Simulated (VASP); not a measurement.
Here is the system:

```
MnAs
1.0
    1.89720    -3.28605     0.00000
    1.89720     3.28605     0.00000
    0.00000     0.00000     5.81400
Mn As
2 2
Cartesian
  0.00000   0.00000   2.90700
  0.00000   0.00000   0.00000
  1.89720   1.09535   1.45350
  1.89720  -1.09535   4.36050
```
Starting moments (μB, in the order of the record's atoms Mn Mn As As): 3.6 3.6 0.0 0.0.

These are PBE GGA, VASP's PBE PAW potentials (set 64) (plane waves; VASP) values and carry that method's errors. Run with 400 eV cut-off, 8×8×5 Γ-centred mesh, first-order Methfessel-Paxton smearing of 0.10 eV, potentials Mn_pv As.

The moments were started parallel, and other spin orders were not tried in this run.

### Question
What does the run give for the cell moment, energy per atom (σ→0), pressure, band gap (on the k-mesh) with the smallest direct gap where there is one?

### Answer

band gap (on the k-mesh): none (metal, semimetal or under 0.01 eV)
cell moment: 6.84 μB
energy per atom (σ→0): -7.018 eV/atom
pressure: -6.67 GPa

### Question
Give the moment on each site (PAW-sphere projection).

### Answer

```
site  moment (μB)
----  -----------
Mn1          3.46
Mn2          3.46
As3         -0.13
As4         -0.13
```

Only differences to runs with the same potentials and settings are physical.

The compound is MnAs in the NiAs type structure. The cell was not relaxed at this level.
